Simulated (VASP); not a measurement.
A 71-atom supercell of AlN (wurtzite) holds Ti on the Al site with a neighbouring N vacancy in charge state -1. It is relaxed twice, with the total moment held at 1 and at 3 μB. These are HSE06 screened hybrid, VASP's PBE PAW potentials (set 64) (plane waves; VASP) values and carry that method's errors. Run with PREC = Normal, LREAL = Auto, ISYM = 0, NELECT = 285.0, EDIFF = 1E-5, 400 eV cut-off, 1×1×1 Γ-centred mesh, Gaussian smearing of 0.050 eV, potentials Al N Ti.

The cell is charged, with a uniform compensating background. The supercell is sampled at Γ alone, which is coarse: total energies, pressure and levels can be off, energies of defects by several tenths of an eV.

### Question
Which spin state lies lower, and by how much?

### Answer
The state with 1 μB lies lower, by 0.54 eV.

The cell is a supercell with a defect, built from AlN (wurtzite). Both geometries come from PBE relaxations, and the HSE06 energies are single points on them.
